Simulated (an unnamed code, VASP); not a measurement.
Two plane-wave programs on Ta2C

The input INCAR:

```
SYSTEM = Ta2C
PREC     = Accurate       ! precision mode
ENCUT    = 520            ! plane-wave cutoff, eV
EDIFF    = 1E-7           ! SCF threshold, eV
ISMEAR   = -1             ! smearing method
SIGMA    = 0.05           ! smearing width, eV
LREAL    = .False.        ! projectors in reciprocal space
LASPH    = .True.         ! aspherical terms in the spheres
NELM     = 60             ! most SCF steps
ALGO     = Normal         ! electronic algorithm
ISIF     = 2              ! what is computed and relaxed
LWAVE    = .False.        ! write WAVECAR
LCHARG   = .False.        ! write CHGCAR
GGA      = PS             ! functional
NBANDS   = 20             ! bands
```

The input KPOINTS:

```
Automatic mesh
0
Gamma
  10 10 6
  0 0 0
```

File POSCAR:

```
Ta2C
1.0
    3.1059000000      0.0000000000      0.0000000000
   -1.5529500000      2.6897883016      0.0000000000
    0.0000000000      0.0000000000      4.9464000000
Ta C
2 1
Direct
    0.6786540000      0.3414230000      0.7517690000
    0.3298610000      0.6662120000      0.2591680000
    0.0109990000     -0.0004500000      0.0059950000
```

Contents of input.yaml:

```yaml
crystal:
  lattice:
    - [3.1059, 0.0, 0.0]
    - [-1.55295, 2.6897883016, 0.0]
    - [0.0, 0.0, 4.9464]
  atoms:
    - { symbol: Ta, position: [0.678654, 0.341423, 0.751769] }
    - { symbol: Ta, position: [0.329861, 0.666212, 0.259168] }
    - { symbol: C, position: [0.010999, -0.00045, 0.005995] }
hamiltonian:
  xc: pbesol
  pseudopotentials: { kind: paw }
kpoints:
  mp_grid: { grid: [10, 10, 6] }
scf:
  occupations: { method: fermi_dirac, width: 0.05 }
output:
  forces: true
  stress: true
  eigenvalues: true
```

Change from the starting cell: atoms moved at random, drawn with an rms of 0.05 Å.

Alike in both runs: task single point; functional PBEsol; k mesh 10 × 10 × 6; occupations fermi-dirac, width 0.05 eV; no spin polarisation.

```csv
,VASP,unnamed code
version,VASP 6.6.1,unnamed code
potentials or method,"VASP PAW PBE potentials, release 64 (Ta_pv, C)",unnamed-code PAW
plane-wave cutoff (eV),520,420
valence electrons in the cell,26,30
```

|  | VASP | unnamed code | unnamed code less VASP |
| --- | --- | --- | --- |
| gap on the k mesh at the Fermi level (eV) | none | none | - |
| pressure (GPa) | -3.0 | -3.5 | -0.48 |
| largest component of the traceless stress (GPa) | 0.99 | 0.98 | -0.009 |
| rms of the force components (eV/Å) | 0.261 | 0.267 | +0.0064 |

Atom by atom the forces differ by 0.021 eV/Å (rms over components). A gap of «none» marks a metal or a gap that the smearing closes. With one functional, cell and mesh, what is left measures potentials, basis and numerics. The two sets of potentials don't hold the same shells in valence.

Caveats: the PAW data sets were made with another functional, which shifts forces and pressure a little (VASP); the PAW data sets come from PBE, with cores solved anew for the run's functional, which leaves a small shift of forces and pressure (unnamed code). Spin-orbit coupling is left out, which matters for the levels of Ta.

How long it took:

- unnamed code: 41 s of wall time on 1 thread of an Intel Xeon at 2.3 GHz, started by `dft run input.yaml --threads 1 --pin off --max-ram 3584MiB --backend cpu --events-out ev --progress --plain --runs-dir out`.

Each run was timed once on a shared host, so it is rough. A time includes anything else that the run computed. The unnamed code was a development build.
